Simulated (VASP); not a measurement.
A convergence study with VASP on LiF (space group no. 225 when undisturbed): a few settings are varied, all else stays as given below, so the limit is that of these other settings. One atom is moved off its site, so that forces are finite.

```
CELL_PARAMETERS angstrom
      0.00000     2.02104     2.02104
      2.02104     0.00000     2.02104
      2.02104     2.02104     0.00000
ATOMIC_POSITIONS crystal
  Li 0.01237 0.01237 0.98763
  F  0.50000 0.50000 0.50000
```

Calculation: PBE GGA, VASP's PBE PAW potentials (set 64) (plane waves; VASP). The last row used: 400 eV cut-off, 18×18×18 Γ-centred mesh shifted by (0.5, 0.5, 0.5), Fermi-Dirac smearing of 0.050 eV, potentials Li_sv F.

Gaps are read on the run's mesh. These shifted meshes all leave out Γ, where LiF has its direct gap, so they overestimate it. The large negative pressure is mostly Pulay stress from the low 400 eV cut-off, not a real tension of the crystal, and a denser mesh doesn't remove it. The small rise of the gap at the 11×11×11 mesh also comes from the low cut-off: the set of plane waves changes abruptly as the k-point nearest Γ moves, so the gap doesn't fall smoothly with the mesh.

| setting | E (eV/atom) | pressure (GPa) | gap on the mesh (eV) | irreducible k-points |
|---|---|---|---|---|
| 2×2×2 mesh | -4.8563 | -11.47 | 10.521 | 3 |
| 3×3×3 mesh | -4.8534 | -11.36 | 9.915 | 10 |
| 4×4×4 mesh | -4.8572 | -10.97 | 9.643 | 20 |
| 5×5×5 mesh | -4.8547 | -11.23 | 9.495 | 39 |
| 6×6×6 mesh | -4.8537 | -11.35 | 9.409 | 63 |
| 7×7×7 mesh | -4.8545 | -11.26 | 9.356 | 100 |
| 8×8×8 mesh | -4.8550 | -11.20 | 9.321 | 144 |
| 9×9×9 mesh | -4.8547 | -11.24 | 9.297 | 205 |
| 10×10×10 mesh | -4.8547 | -11.24 | 9.279 | 275 |
| 11×11×11 mesh | -4.8543 | -11.28 | 9.303 | 366 |
| 12×12×12 mesh | -4.8544 | -11.27 | 9.280 | 468 |
| 13×13×13 mesh | -4.8544 | -11.27 | 9.272 | 595 |
| 15×15×15 mesh | -4.8542 | -11.29 | 9.261 | 904 |
| 16×16×16 mesh | -4.8545 | -11.26 | … | 1088 |
| 18×18×18 mesh | -4.8542 | -11.29 | … | 1539 |

Some entries are withheld; supply them.

- 16×16×16 mesh, gap on the mesh (eV): 9.257
- 18×18×18 mesh, gap on the mesh (eV): 9.251

Left out are rungs that failed or repeat a setting and relaxations that didn't move; long series are thinned to 24 rows.

The structure is a typed LiF crystal (space group no. 225). The cell was not relaxed at this level, it is distorted from the ideal structure.
